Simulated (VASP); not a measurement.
Here is the system:

```yaml
crystal:
  lattice:
    - [-3.13344, 5.80334, 3.04364]
    - [3.13344, -5.80334, 3.04364]
    - [3.13344, 5.80334, -3.04364]
  atoms:
    - { symbol: Be, position: [0.25000, 0.25000, 0.00000] }
    - { symbol: Be, position: [0.75000, 0.75000, 0.00000] }
    - { symbol: I, position: [0.61540, 0.28689, 0.90228] }
    - { symbol: I, position: [0.38460, 0.71311, 0.09772] }
    - { symbol: I, position: [0.88460, 0.78689, 0.67149] }
    - { symbol: I, position: [0.11540, 0.21311, 0.32851] }
```

All values below come from r2SCAN meta-GGA, VASP's PBE PAW potentials (set 64) (plane waves; VASP 6.6.1). Numerical set-up: 400 eV cut-off, 6×6×6 Γ-centred mesh, tetrahedra with Blöchl corrections, potentials Be I.

The cores are frozen, which limits the accuracy of field gradients.

Question: Give the principal components of the electric field gradient (V/Å²) and the asymmetry η at each nucleus. Order them as |Vzz| ≥ |Vxx| ≥ |Vyy|, with η = (Vyy − Vxx)/Vzz.

Answer: 
```csv
atom,Vxx,Vyy,Vzz,η
Be1,0.0,0.0,0.0,-
Be2,0.0,0.0,0.0,-
I3,180.1,161.7,-341.8,0.05
I4,180.1,161.7,-341.8,0.05
I5,180.1,161.7,-341.8,0.05
I6,180.1,161.7,-341.8,0.05
```

The structure comes from a computed database's BeI2 entry (Ibam). It was relaxed first.
